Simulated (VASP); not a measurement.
OSZICAR of a VASP run on Ga31ZnSb32:

### OSZICAR
```
       N       E                     dE             d eps       ncg     rms          rms(c)
DAV:   1     0.176900824056E+04    0.17690E+04   -0.85991E+04   332   0.110E+03
DAV:   2    -0.497037283761E+01   -0.17740E+04   -0.17084E+04   426   0.212E+02
DAV:   3    -0.218605299617E+03   -0.21363E+03   -0.20626E+03   384   0.817E+01
DAV:   4    -0.226466692539E+03   -0.78614E+01   -0.77703E+01   376   0.168E+01
DAV:   5    -0.226659515705E+03   -0.19282E+00   -0.19138E+00   440   0.272E+00    0.201E+01
RMM:   6    -0.224781642026E+03    0.18779E+01   -0.23867E+00   332   0.286E+00    0.122E+01
RMM:   7    -0.224196977830E+03    0.58466E+00   -0.28604E+00   332   0.336E+00    0.175E+00
RMM:   8    -0.224241474133E+03   -0.44496E-01   -0.39544E-01   344   0.143E+00    0.114E+00
RMM:   9    -0.224249176276E+03   -0.77021E-02   -0.80231E-02   332   0.667E-01    0.599E-01
RMM:  10    -0.224256693810E+03   -0.75175E-02   -0.38879E-02   338   0.396E-01    0.201E-01
RMM:  11    -0.224259052156E+03   -0.23583E-02   -0.58403E-03   337   0.191E-01    0.721E-02
RMM:  12    -0.224259640147E+03   -0.58799E-03   -0.20837E-03   361   0.994E-02    0.419E-02
RMM:  13    -0.224259676075E+03   -0.35928E-04   -0.39865E-04   352   0.386E-02    0.231E-02
RMM:  14    -0.224259680558E+03   -0.44828E-05   -0.19330E-04   333   0.243E-02    0.863E-03
RMM:  15    -0.224259675701E+03    0.48564E-05   -0.27733E-05   231   0.118E-02
   1 F= -.22425968E+03 E0= -.22422187E+03  d E =-.224260E+03
       N       E                     dE             d eps       ncg     rms          rms(c)
DAV:   1    -0.224294050088E+03   -0.34370E-01   -0.13510E+00   376   0.183E+00    0.296E-01
RMM:   2    -0.224297364482E+03   -0.33144E-02   -0.38512E-02   332   0.342E-01    0.104E-01
RMM:   3    -0.224297865333E+03   -0.50085E-03   -0.54586E-03   337   0.139E-01    0.408E-02
RMM:   4    -0.224297957307E+03   -0.91974E-04   -0.11041E-03   371   0.621E-02    0.363E-02
RMM:   5    -0.224297964696E+03   -0.73890E-05   -0.19409E-04   322   0.309E-02    0.179E-02
RMM:   6    -0.224297970930E+03   -0.62340E-05   -0.59246E-05   261   0.153E-02
   2 F= -.22429797E+03 E0= -.22426026E+03  d E =-.382952E-01
       N       E                     dE             d eps       ncg     rms          rms(c)
DAV:   1    -0.224307650136E+03   -0.96854E-02   -0.84039E-01   360   0.145E+00    0.240E-01
RMM:   2    -0.224309739844E+03   -0.20897E-02   -0.24267E-02   332   0.273E-01    0.823E-02
RMM:   3    -0.224310056808E+03   -0.31696E-03   -0.34463E-03   337   0.111E-01    0.325E-02
RMM:   4    -0.224310115473E+03   -0.58664E-04   -0.68306E-04   371   0.489E-02    0.286E-02
RMM:   5    -0.224310121589E+03   -0.61162E-05   -0.12411E-04   308   0.244E-02    0.142E-02
RMM:   6    -0.224310125494E+03   -0.39050E-05   -0.33946E-05   225   0.121E-02
   3 F= -.22431013E+03 E0= -.22427251E+03  d E =-.504498E-01
       N       E                     dE             d eps       ncg     rms          rms(c)
DAV:   1    -0.224310371065E+03   -0.24948E-03   -0.39071E-02   384   0.315E-01    0.520E-02
RMM:   2    -0.224310472036E+03   -0.10097E-03   -0.11647E-03   332   0.596E-02    0.177E-02
RMM:   3    -0.224310487837E+03   -0.15802E-04   -0.16835E-04   316   0.244E-02    0.744E-03
RMM:   4    -0.224310490722E+03   -0.28845E-05   -0.31760E-05   228   0.105E-02
   4 F= -.22431049E+03 E0= -.22427290E+03  d E =-.508150E-01
       N       E                     dE             d eps       ncg     rms          rms(c)
DAV:   1    -0.224315289591E+03   -0.48018E-02   -0.22322E-01   344   0.777E-01    0.114E-01
RMM:   2    -0.224315731215E+03   -0.44162E-03   -0.53993E-03   332   0.132E-01    0.427E-02
RMM:   3    -0.224315809305E+03   -0.78090E-04   -0.84629E-04   342   0.542E-02    0.191E-02
RMM:   4    -0.224315819618E+03   -0.10313E-04   -0.14791E-04   342   0.241E-02    0.139E-02
RMM:   5    -0.224315821369E+03   -0.17504E-05   -0.32472E-05   222   0.122E-02
   5 F= -.22431582E+03 E0= -.22427824E+03  d E =-.533065E-02
       N       E                     dE             d eps       ncg     rms          rms(c)
DAV:   1    -0.224317895863E+03   -0.20762E-02   -0.47858E-01   344   0.114E+00    0.169E-01
RMM:   2    -0.224318852497E+03   -0.95663E-03   -0.11688E-02   332   0.196E-01    0.633E-02
RMM:   3    -0.224319024111E+03   -0.17161E-03   -0.18505E-03   342   0.804E-02    0.288E-02
RMM:   4    -0.224319047987E+03   -0.23876E-04   -0.33568E-04   366   0.363E-02    0.215E-02
RMM:   5    -0.224319051257E+03   -0.32703E-05   -0.66940E-05   273   0.177E-02
   6 F= -.22431905E+03 E0= -.22428148E+03  d E =-.856054E-02
       N       E                     dE             d eps       ncg     rms          rms(c)
DAV:   1    -0.224321149559E+03   -0.21016E-02   -0.76844E-02   368   0.515E-01    0.886E-02
RMM:   2    -0.224321397585E+03   -0.24803E-03   -0.32312E-03   333   0.989E-02    0.349E-02
RMM:   3    -0.224321448365E+03   -0.50780E-04   -0.53348E-04   340   0.418E-02    0.154E-02
RMM:   4    -0.224321456433E+03   -0.80683E-05   -0.93162E-05   295   0.183E-02
   7 F= -.22432146E+03 E0= -.22428391E+03  d E =-.240518E-02
       N       E                     dE             d eps       ncg     rms          rms(c)
DAV:   1    -0.224321996686E+03   -0.54832E-03   -0.33041E-02   368   0.338E-01    0.564E-02
RMM:   2    -0.224322103315E+03   -0.10663E-03   -0.13855E-03   333   0.649E-02    0.232E-02
RMM:   3    -0.224322127104E+03   -0.23789E-04   -0.24241E-04   341   0.281E-02    0.112E-02
RMM:   4    -0.224322131037E+03   -0.39329E-05   -0.43295E-05   232   0.127E-02
   8 F= -.22432213E+03 E0= -.22428461E+03  d E =-.307978E-02
       N       E                     dE             d eps       ncg     rms          rms(c)
DAV:   1    -0.224320606349E+03    0.15208E-02   -0.13255E-01   344   0.677E-01    0.116E-01
RMM:   2    -0.224321038168E+03   -0.43182E-03   -0.55790E-03   333   0.130E-01    0.462E-02
RMM:   3    -0.224321126458E+03   -0.88291E-04   -0.92254E-04   339   0.552E-02    0.207E-02
RMM:   4    -0.224321141354E+03   -0.14896E-04   -0.16841E-04   348   0.243E-02    0.164E-02
RMM:   5    -0.224321143588E+03   -0.22339E-05   -0.37278E-05   227   0.125E-02
   9 F= -.22432114E+03 E0= -.22428367E+03  d E =-.209233E-02
       N       E                     dE             d eps       ncg     rms          rms(c)
DAV:   1    -0.224321873061E+03   -0.73171E-03   -0.85550E-02   344   0.543E-01    0.945E-02
RMM:   2    -0.224322148404E+03   -0.27534E-03   -0.35563E-03   333   0.104E-01    0.371E-02
RMM:   3    -0.224322200466E+03   -0.52061E-04   -0.56565E-04   338   0.436E-02    0.148E-02
RMM:   4    -0.224322208872E+03   -0.84062E-05   -0.10223E-04   310   0.193E-02    0.122E-02
RMM:   5    -0.224322209583E+03   -0.71135E-06   -0.21162E-05   213   0.986E-03
  10 F= -.22432221E+03 E0= -.22428470E+03  d E =-.315833E-02
       N       E                     dE             d eps       ncg     rms          rms(c)
DAV:   1    -0.224323069156E+03   -0.86028E-03   -0.70752E-02   344   0.490E-01    0.776E-02
RMM:   2    -0.224323264963E+03   -0.19581E-03   -0.24610E-03   333   0.875E-02    0.263E-02
RMM:   3    -0.224323300152E+03   -0.35189E-04   -0.37802E-04   339   0.362E-02    0.121E-02
RMM:   4    -0.224323305622E+03   -0.54699E-05   -0.68855E-05   270   0.157E-02
  11 F= -.22432331E+03 E0= -.22428585E+03  d E =-.109604E-02
       N       E                     dE             d eps       ncg     rms          rms(c)
DAV:   1    -0.224323373834E+03   -0.73682E-04   -0.75166E-03   384   0.160E-01    0.240E-02
RMM:   2    -0.224323394758E+03   -0.20924E-04   -0.26187E-04   333   0.287E-02    0.872E-03
RMM:   3    -0.224323399179E+03   -0.44209E-05   -0.44763E-05   237   0.123E-02    0.533E-03
RMM:   4    -0.224323399908E+03   -0.72929E-06   -0.75940E-06   182   0.548E-03
  12 F= -.22432340E+03 E0= -.22428597E+03  d E =-.119032E-02
       N       E                     dE             d eps       ncg     rms          rms(c)
DAV:   1    -0.224323777275E+03   -0.37810E-03   -0.54806E-02   344   0.396E-01    0.547E-02
RMM:   2    -0.224323910577E+03   -0.13330E-03   -0.15539E-03   332   0.706E-02    0.202E-02
RMM:   3    -0.224323932191E+03   -0.21614E-04   -0.23502E-04   340   0.290E-02    0.858E-03
RMM:   4    -0.224323935585E+03   -0.33945E-05   -0.42629E-05   236   0.125E-02
  13 F= -.22432394E+03 E0= -.22428656E+03  d E =-.535677E-03
```

Question: Which electronic solver shows in the log?

Answer: It is blocked Davidson (ALGO = Normal, or the opening steps of other solvers) and then RMM-DIIS (ALGO = Fast or VeryFast). The INCAR had ALGO = Fast.

Question: Can the final energy be trusted as converged?

Answer: The run converged. It stopped with EDIFF = 1E-5, NELM = 100, NSW = 60 and EDIFFG = -0.03 after 13 ionic steps (PBE GGA, plane waves, VASP's PBE PAW potentials (set 64)). The cell is charged, with a uniform compensating background. The supercell is sampled at Γ alone, which is coarse: total energies, pressure and levels can be off, energies of defects by several tenths of an eV.

The cell is a supercell with a defect, built from GaSb (zinc blende): Zn_Ga, charge -1. The run is not spin-polarised, so no state with unpaired spins was tried. Three levels at the Fermi level end partly filled (occupations 1.53, 1.38 and 1.09 of 2), so the cell has no gap in this run, and the energy is not that of a filled acceptor in a gapped semiconductor.
